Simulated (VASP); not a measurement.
Here is a VASP 6.6.1 calculation.

The input run.py:

```python
from ase.calculators.vasp import Vasp
from ase.dft.bandgap import bandgap
from ase.io import read

atoms = read('Fe3Cl.cif')
calc = Vasp(
    directory='calc',
    xc='rpbe',
    pp='PBE',
    setups='recommended',
    prec='Accurate',
    encut=520,
    ediff=1e-06,
    ismear=-1,
    sigma=0.1,
    lreal=False,
    lasph=True,
    nelm=150,
    algo='Normal',
    isif=2,
    lwave=False,
    lcharg=False,
    lmaxmix=4,
    ldautype=2,
    ldauprint=1,
    ldau_luj={'Fe': {'L': 2, 'U': 6, 'J': 0}},
    kpts=[7, 7, 7],
    gamma=True,
    nbands=24,
)
atoms.calc = calc

print('energy (eV):', atoms.get_potential_energy())
print('free energy (eV):', atoms.get_potential_energy(force_consistent=True))
print('forces (eV/A):')
print(atoms.get_forces())
print('stress (eV/A^3, Voigt):', atoms.get_stress())
print('Fermi level (eV):', calc.get_fermi_level())
gap, top, bottom = bandgap(calc)
print('band gap (eV):', gap, 'from (spin, k, band)', top, 'to', bottom)
```

The input Fe3Cl.cif:

```cif
data_Fe3Cl
_cell_length_a 4.46676667
_cell_length_b 4.46676667
_cell_length_c 4.46676667
_cell_angle_alpha 60.00000000
_cell_angle_beta 60.00000000
_cell_angle_gamma 60.00000000
_space_group_name_H-M_alt 'P1'
_space_group_name_Hall 'P 1'
_space_group_IT_number 1
loop_
_space_group_symop_operation_xyz
'x,y,z'
loop_
_atom_site_label
_atom_site_type_symbol
_atom_site_symmetry_multiplicity
_atom_site_Wyckoff_symbol
_atom_site_fract_x
_atom_site_fract_y
_atom_site_fract_z
_atom_site_occupancy
Fe1 Fe 1 a 0.2459960000 0.2622540000 0.2456770000 1
Fe2 Fe 1 a 0.7514200000 0.7595200000 0.7493460000 1
Fe3 Fe 1 a 0.4877260000 0.4933120000 0.5021860000 1
Cl1 Cl 1 a -0.0100540000 -0.0005680000 -0.0006410000 1
```

Potentials or basis: VASP PAW PBE potentials, release 64 (Fe, Cl).

Run with:

```sh
$ python run.py
```

Estimate the pressure.

-20.5 GPa.

What does it give for the largest force?

0.346 eV/Å.

Estimate the band gap on the k mesh.

none (metal or under the smearing width).

Stress tensor (GPa, compression positive):
```
-20.38   0.23  -0.05
  0.23 -20.48  -0.06
 -0.05  -0.06 -20.64
```

Caveat: the PAW data sets were made with another functional, which shifts forces and pressure a little; an odd number of electrons without spin polarisation forces a metal; a magnetic or distorted state may lie lower; the run has no spin polarisation; U without spin polarisation on a metal has little footing. Spin polarisation is off, so any magnetic state and its effect on volume and gap are missing.

Cost: the RPBE+U single point behind this (4 atoms in its input) needed 15 min on one MPI rank of AMD EPYC 9R45 (Zen 5). The host was shared with other jobs.
